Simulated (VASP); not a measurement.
# VOF in VASP: single point with LDA+U

Aim: the single point of VOF with LDA+U.

Everything below comes from runs of VASP 6.6.1. Logs are shortened: lines on timing, memory, paths and dates and some standing lists are left out, and cuts for length are marked.

### Step 1. The cell of the first run

The cell holds a slab with vacuum, 6 atoms: a = 3.157 Å, b = 3.767 Å, c = 19.364 Å, α = 90.00°, β = 90.00°, γ = 90.00°.

### Step 2. Single point, LDA+U, collinear spin, ferromagnetic start

Input file INCAR:

```
PREC = Accurate
ENCUT = 520
EDIFF = 1E-6
ISMEAR = -1
SIGMA = 0.036
LREAL = False
LASPH = True
NELM = 150
ALGO = Normal
ISIF = 2
LWAVE = False
LCHARG = False
ISPIN = 2
MAGMOM = 2 2 0 0 0 0
LORBIT = 11
LMAXMIX = 4
LDAU = True
LDAUTYPE = 2
LDAUL = 2 -1 -1
LDAUU = 4.16 0 0
LDAUJ = 0 0 0
LDAUPRINT = 1
GGA = CA
NBANDS = 39
```

Input file KPOINTS:

```
Automatic mesh
0
Gamma
  8 7 1
```

Input file POSCAR:

```
VOF
1.0
    3.1570230000      0.0000000000      0.0000000000
    0.0000000000      3.7665050000      0.0000000000
    0.0000000000      0.0000000000     19.3643510000
V O F
2 2 2
Direct
    0.2555800000      0.2500000000      0.5494610000
    0.7530360000      0.7500000000      0.4505390000
    0.7554730000      0.2500000000      0.4808320000
    0.2531430000      0.7500000000      0.5191680000
    0.7585315000      0.2500000000      0.6126900000
    0.2500845000      0.7500000000      0.3873100000
```

Potentials or basis: VASP PAW LDA potentials, release 64 (V_sv, O, F).

The run is started by

```console
cat potpaw_LDA.64/V_sv/POTCAR potpaw_LDA.64/O/POTCAR potpaw_LDA.64/F/POTCAR > POTCAR
mpirun -np 1 vasp_std > vasp.out
```

OUTCAR:

```text
PREC = Accurate
   ENCUT = 520
   EDIFF = 1E-6
   ISMEAR = -1
   LREAL = False
   LASPH = True
   NELM = 150
   ISIF = 2
   ISPIN = 2
   LORBIT = 11
   GGA = CA

 ion  position               nearest neighbor table
   1  0.256  0.250  0.549-   4 1.97   4 1.97   5 1.99   5 2.01   3 2.06   3 2.06
   2  0.753  0.750  0.451-   3 1.97   3 1.97   6 1.99   6 2.01   4 2.06   4 2.06
   3  0.755  0.250  0.481-   2 1.97   2 1.97   1 2.06   1 2.06
   4  0.253  0.750  0.519-   1 1.97   1 1.97   2 2.06   2 2.06
   5  0.759  0.250  0.613-   1 1.99   1 2.01
   6  0.250  0.750  0.387-   2 1.99   2 2.01

  LATTYP: Found a simple orthorhombic cell.
 ALAT       =     3.1570230000
 B/A-ratio  =     1.1930559264
 C/A-ratio  =     6.1337377016

  Lattice vectors:

 A1 = (   3.1570230000,   0.0000000000,   0.0000000000)
 A2 = (   0.0000000000,   3.7665050000,   0.0000000000)
 A3 = (   0.0000000000,   0.0000000000,  19.3643510000)

Analysis of symmetry for initial positions (statically):
=====================================================================
 Subroutine PRICEL returns:
 Original cell was already a primitive cell.

 Routine SETGRP: Setting up the symmetry group for a
 simple orthorhombic supercell.

 Subroutine GETGRP returns: Found  4 space group operations
 (whereof  1 operations were pure point group operations)
 out of a pool of  8 trial point group operations.

The static configuration has the point symmetry C_1 .
 The point group associated with its full space group is C_2h.

Analysis of symmetry for dynamics (positions and initial velocities):
=====================================================================
 Subroutine PRICEL returns:
 Original cell was already a primitive cell.

 Routine SETGRP: Setting up the symmetry group for a
 simple orthorhombic supercell.

 Subroutine GETGRP returns: Found  4 space group operations
 (whereof  1 operations were pure point group operations)
 out of a pool of  8 trial point group operations.

The dynamic configuration has the point symmetry C_1 .
 The point group associated with its full space group is C_2h.

Analysis of structural, dynamic, and magnetic symmetry:
=====================================================================
 Subroutine PRICEL returns:
 Original cell was already a primitive cell.

 Routine SETGRP: Setting up the symmetry group for a
 simple orthorhombic supercell.

 Subroutine GETGRP returns: Found  4 space group operations
 (whereof  1 operations were pure point group operations)
 out of a pool of  8 trial point group operations.

The overall configuration has the point symmetry C_1 .
 The point group associated with its full space group is C_2h.

 Subroutine INISYM returns: Found  4 space group operations
 (whereof  1 operations are pure point group operations),
 and found     1 'primitive' translations

----------------------------------------------------------------------------------------

                                     Primitive cell

  volume of cell :     230.2604

  direct lattice vectors                    reciprocal lattice vectors
     3.157023000  0.000000000  0.000000000     0.316754107  0.000000000  0.000000000
     0.000000000  3.766505000  0.000000000     0.000000000  0.265498121  0.000000000
     0.000000000  0.000000000 19.364351000     0.000000000  0.000000000  0.051641287

  length of vectors
     3.157023000  3.766505000 19.364351000     0.316754107  0.265498121  0.051641287

  position of ions in fractional coordinates (direct lattice)
     0.255580000  0.250000000  0.549461000
     0.753036000  0.750000000  0.450539000
     0.755473000  0.250000000  0.480832000
     0.253143000  0.750000000  0.519168000
     0.758531500  0.250000000  0.612690000
     0.250084500  0.750000000  0.387310000

  ion indices of the primitive-cell ions
   primitive index   ion index
                 1           1
                 2           2
                 3           3
[... 103 lines left out ...]
   LEPSILON=     F    determine dielectric tensor
   LRPA    =     F    only Hartree local field effects (RPA)
 spin polarized calculation
  energy-cutoff  :      520.00
  volume of cell :      230.26
 maximum number of plane-waves:      6240
 NGX is ok and might be reduce to    24
   NGX = 11   NGY = 15   NGZ = 73

atom =   1  type =  1  l = 2

 onsite density matrix

spin component  1

  0.9340  0.0275  0.0000  0.0000 -0.0000
  0.0275  0.0953  0.0000  0.0000  0.0000
  0.0000  0.0000  0.8843 -0.0000 -0.1716
  0.0000  0.0000 -0.0000  0.2021 -0.0018
 -0.0000  0.0000 -0.1716 -0.0018  0.2760

spin component  2

  0.0473 -0.0006  0.0000 -0.0000  0.0000
 -0.0006  0.0730  0.0000  0.0000 -0.0000
  0.0000  0.0000  0.0604 -0.0007  0.0526
 -0.0000  0.0000 -0.0007  0.1568 -0.0015
  0.0000 -0.0000  0.0526 -0.0015  0.1675

 occupancies and eigenvectors

  o =  0.0389  v =  0.0000  0.0000  0.0000  0.0000  0.0000 -0.0000 -0.0000  0.9257  0.0010 -0.3783      0.0000  0.0000  0.0000  0.0000  0.0000  0.0000  0.0000  0.0000  0.0000  0.0000
  o =  0.0473  v =  0.0000  0.0000  0.0000  0.0000  0.0000  0.9997  0.0232  0.0000  0.0000 -0.0000      0.0000  0.0000  0.0000  0.0000  0.0000  0.0000  0.0000  0.0000  0.0000  0.0000
  o =  0.0730  v =  0.0000  0.0000  0.0000  0.0000  0.0000  0.0232 -0.9997 -0.0000  0.0000  0.0000      0.0000  0.0000  0.0000  0.0000  0.0000  0.0000  0.0000  0.0000  0.0000  0.0000
  o =  0.0944  v = -0.0327  0.9995  0.0000 -0.0000 -0.0000  0.0000  0.0000  0.0000  0.0000  0.0000      0.0000  0.0000  0.0000  0.0000  0.0000  0.0000  0.0000  0.0000  0.0000  0.0000
  o =  0.1567  v =  0.0000  0.0000  0.0000  0.0000  0.0000 -0.0000 -0.0000 -0.0186 -0.9987 -0.0483      0.0000  0.0000  0.0000  0.0000  0.0000  0.0000  0.0000  0.0000  0.0000  0.0000
  o =  0.1890  v =  0.0000  0.0000  0.0000  0.0000  0.0000  0.0000 -0.0000  0.3779 -0.0518  0.9244      0.0000  0.0000  0.0000  0.0000  0.0000  0.0000  0.0000  0.0000  0.0000  0.0000
  o =  0.2020  v =  0.0000 -0.0000 -0.0145 -0.9982 -0.0575  0.0000  0.0000  0.0000  0.0000  0.0000      0.0000  0.0000  0.0000  0.0000  0.0000  0.0000  0.0000  0.0000  0.0000  0.0000
  o =  0.2311  v =  0.0000 -0.0000 -0.2536  0.0593 -0.9655  0.0000  0.0000  0.0000  0.0000  0.0000      0.0000  0.0000  0.0000  0.0000  0.0000  0.0000  0.0000  0.0000  0.0000  0.0000
  o =  0.9293  v =  0.0000  0.0000 -0.9672 -0.0006  0.2540  0.0000  0.0000  0.0000  0.0000  0.0000      0.0000  0.0000  0.0000  0.0000  0.0000  0.0000  0.0000  0.0000  0.0000  0.0000
  o =  0.9349  v = -0.9995 -0.0327 -0.0000 -0.0000  0.0000  0.0000  0.0000  0.0000  0.0000  0.0000      0.0000  0.0000  0.0000  0.0000  0.0000  0.0000  0.0000  0.0000  0.0000  0.0000

atom =   2  type =  1  l = 2

 onsite density matrix

spin component  1

  0.9340  0.0275  0.0000  0.0000 -0.0000
  0.0275  0.0953  0.0000  0.0000  0.0000
  0.0000  0.0000  0.8843 -0.0000 -0.1716
  0.0000  0.0000 -0.0000  0.2021 -0.0018
 -0.0000  0.0000 -0.1716 -0.0018  0.2760

spin component  2

  0.0473 -0.0006  0.0000 -0.0000  0.0000
 -0.0006  0.0730  0.0000  0.0000 -0.0000
  0.0000  0.0000  0.0604 -0.0007  0.0526
 -0.0000  0.0000 -0.0007  0.1568 -0.0015
  0.0000 -0.0000  0.0526 -0.0015  0.1675

 occupancies and eigenvectors

  o =  0.0389  v =  0.0000  0.0000  0.0000  0.0000  0.0000 -0.0000 -0.0000  0.9257  0.0010 -0.3783      0.0000  0.0000  0.0000  0.0000  0.0000  0.0000  0.0000  0.0000  0.0000  0.0000
  o =  0.0473  v =  0.0000  0.0000  0.0000  0.0000  0.0000  0.9997  0.0232  0.0000  0.0000 -0.0000      0.0000  0.0000  0.0000  0.0000  0.0000  0.0000  0.0000  0.0000  0.0000  0.0000
  o =  0.0730  v =  0.0000  0.0000  0.0000  0.0000  0.0000  0.0232 -0.9997 -0.0000  0.0000  0.0000      0.0000  0.0000  0.0000  0.0000  0.0000  0.0000  0.0000  0.0000  0.0000  0.0000
  o =  0.0944  v = -0.0327  0.9995  0.0000 -0.0000 -0.0000  0.0000  0.0000  0.0000  0.0000  0.0000      0.0000  0.0000  0.0000  0.0000  0.0000  0.0000  0.0000  0.0000  0.0000  0.0000
  o =  0.1567  v =  0.0000  0.0000  0.0000  0.0000  0.0000 -0.0000 -0.0000 -0.0186 -0.9987 -0.0483      0.0000  0.0000  0.0000  0.0000  0.0000  0.0000  0.0000  0.0000  0.0000  0.0000
  o =  0.1890  v =  0.0000  0.0000  0.0000  0.0000  0.0000  0.0000 -0.0000  0.3779 -0.0518  0.9244      0.0000  0.0000  0.0000  0.0000  0.0000  0.0000  0.0000  0.0000  0.0000  0.0000
  o =  0.2020  v =  0.0000 -0.0000 -0.0145 -0.9982 -0.0575  0.0000  0.0000  0.0000  0.0000  0.0000      0.0000  0.0000  0.0000  0.0000  0.0000  0.0000  0.0000  0.0000  0.0000  0.0000
  o =  0.2311  v =  0.0000 -0.0000 -0.2536  0.0593 -0.9655  0.0000  0.0000  0.0000  0.0000  0.0000      0.0000  0.0000  0.0000  0.0000  0.0000  0.0000  0.0000  0.0000  0.0000  0.0000
  o =  0.9293  v =  0.0000  0.0000 -0.9672 -0.0006  0.2540  0.0000  0.0000  0.0000  0.0000  0.0000      0.0000  0.0000  0.0000  0.0000  0.0000  0.0000  0.0000  0.0000  0.0000  0.0000
  o =  0.9349  v = -0.9995 -0.0327 -0.0000 -0.0000  0.0000  0.0000  0.0000  0.0000  0.0000  0.0000      0.0000  0.0000  0.0000  0.0000  0.0000  0.0000  0.0000  0.0000  0.0000  0.0000

 number of electron      51.9999992 magnetization       4.0000000

 Free energy of the ion-electron system (eV)
  ---------------------------------------------------
  ext. energy  EPLUGINS =         0.00000000
  ---------------------------------------------------
  free energy    TOTEN  =       -45.26103763 eV

  energy without entropy =      -45.26103763  energy(sigma->0) =      -45.26103763

 E-fermi :  -2.9207     XC(G=0):  -3.8356

 val. band max:       -3.6831506291   @ k =   0.5000   0.4286   0.0000
 cond. band min:      -1.8560963283   @ k =   0.5000   0.4286   0.0000
 fundamental gap:      1.8270543009
 Fermi energy:        -2.9207285717

 spin component 1

 k-point     1 :       0.0000    0.0000    0.0000
  band No.  band energies     occupation
      1     -68.0027      1.00000
      2     -67.9797      1.00000
      3     -42.4295      1.00000
      4     -42.3942      1.00000
      5     -42.3311      1.00000
      6     -42.3157      1.00000
[... 809 lines left out ...]
     37       6.9786      0.00000
     38       6.9919      0.00000
 Fermi energy:        -2.9207285717

 spin component 2

 k-point     1 :       0.0000    0.0000    0.0000
  band No.  band energies     occupation
      1     -66.1917      1.00000
      2     -66.1665      1.00000
      3     -40.8191      1.00000
      4     -40.7600      1.00000
      5     -40.7330      1.00000
      6     -40.6485      1.00000
[... 809 lines left out ...]
     37       7.3325      0.00000
     38       7.3426      0.00000
 [bands above 38 left out]

------------------------ aborting loop because EDIFF is reached ----------------------------------------

  FORCE on cell =-STRESS in cart. coord.  units (eV):
  Direction    XX          YY          ZZ          XY          YZ          ZX
  --------------------------------------------------------------------------------------
  -------------------------------------------------------------------------------------
  Total       -2.6315250      0.3877544     -0.9169771      0.0000000      0.0000000     -0.1177229
  in kB      -18.3104428      2.6980378     -6.3804283      0.0000000      0.0000000     -0.8191287
  external PRESSURE =      -7.3309445 kB  Pullay stress =       0.0000000 kB

 VOLUME and BASIS-vectors are now :
 -----------------------------------------------------------------------------
  energy-cutoff  :      520.00
  volume of cell :      230.26
      direct lattice vectors                 reciprocal lattice vectors
     3.157023000  0.000000000  0.000000000     0.316754107  0.000000000  0.000000000
     0.000000000  3.766505000  0.000000000     0.000000000  0.265498121  0.000000000
     0.000000000  0.000000000 19.364351000     0.000000000  0.000000000  0.051641287

 POSITION                                       TOTAL-FORCE (eV/Angst)
 -----------------------------------------------------------------------------------
      0.80687      0.94163     10.63996         0.002950     -0.000000     -0.098160
      2.37735      2.82488      8.72440        -0.002950     -0.000000      0.098160
      2.38505      0.94163      9.31100        -0.038850     -0.000000     -0.215605
      0.79918      2.82488     10.05335         0.038850     -0.000000      0.215605
      2.39470      0.94163     11.86434        -0.034716     -0.000000     -0.170689
      0.78952      2.82488      7.50001         0.034716      0.000000      0.170689
 -----------------------------------------------------------------------------------
    total drift:                                0.000270      0.000000      0.000111

  FREE ENERGIE OF THE ION-ELECTRON SYSTEM (eV)
  ---------------------------------------------------
  free  energy   TOTEN  =       -45.2610376292 eV

  energy  without entropy=      -45.2610376291  energy(sigma->0) =      -45.26103763

 total charge

# of ion       s       p       d       tot
------------------------------------------
    1        2.228   6.226   2.869  11.324
    2        2.228   6.226   2.869  11.324
    3        1.546   3.528   0.000   5.074
    4        1.546   3.528   0.000   5.074
    5        1.728   4.346   0.000   6.074
    6        1.728   4.346   0.000   6.074
--------------------------------------------------
tot         11.005  28.199   5.739  44.943

 magnetization (x)

# of ion       s       p       d       tot
------------------------------------------
    1        0.017   0.011   1.881   1.910
    2        0.017   0.011   1.881   1.910
    3       -0.003  -0.017   0.000  -0.021
    4       -0.003  -0.017   0.000  -0.021
    5       -0.000   0.009   0.000   0.009
    6       -0.000   0.009   0.000   0.009
--------------------------------------------------
tot          0.027   0.006   3.763   3.796
```

Wall time 8.4 min (1 thread of Intel Xeon Platinum 8259CL at 2.50GHz (Skylake/Cascade Lake), shared host); peak memory 0.43 GiB.

What came out:

```
Free energy                                           : -45.2610 eV
Largest force                                         : 0.219 eV/Å
Band gap on the k mesh                                : 1.83 eV
Net moment                                            : 4.00 μB per cell
Site moments                                          : V +1.91; O -0.02; F +0.01 μB
Valence electrons inside the program's atomic spheres : V 11.32; O 5.07; F 6.07
```

Forces in eV/Å, atoms in the order of the input:
```
V    0.003  0.000 -0.098
V   -0.003  0.000  0.098
O   -0.039  0.000 -0.216
O    0.039  0.000  0.216
F   -0.035  0.000 -0.171
F    0.035  0.000  0.171
```

Levels at points of the mesh, in eV from the valence-band top:
Spin up:
```
           k point  band 26  band 27  band 28  band 29  band 30  band 31
(0.00, 0.00, 0.00)    -1.10    -1.08    -0.59     2.86     3.30     3.36
(0.50, 0.00, 0.00)    -0.73    -0.65    -0.56     2.72     2.73     3.38
```
Spin down:
| k point | band 21 | band 22 | band 23 | band 24 | band 25 | band 26 | band 27 | band 28 |
| --- | --- | --- | --- | --- | --- | --- | --- | --- |
| (0.00, 0.00, 0.00) | -3.24 | -3.04 | -1.90 | -1.81 | 3.61 | 3.65 | 3.81 | 4.01 |
| (0.50, 0.00, 0.00) | -3.59 | -3.58 | -2.65 | -2.64 | 3.80 | 3.84 | 4.06 | 4.07 |

Eigenvalues of the final occupation matrices:
```csv
site,spin,trace,eigenvalues
site 1 d,1,2.39,0.09 0.20 0.23 0.93 0.93
site 1 d,2,0.51,0.04 0.05 0.07 0.16 0.19
site 2 d,1,2.39,0.09 0.20 0.23 0.93 0.93
site 2 d,2,0.51,0.04 0.05 0.07 0.16 0.19
```

Caveat: there is no dipole correction, which matters where the two faces differ. The state reached can hang on the start; a lower one may exist.
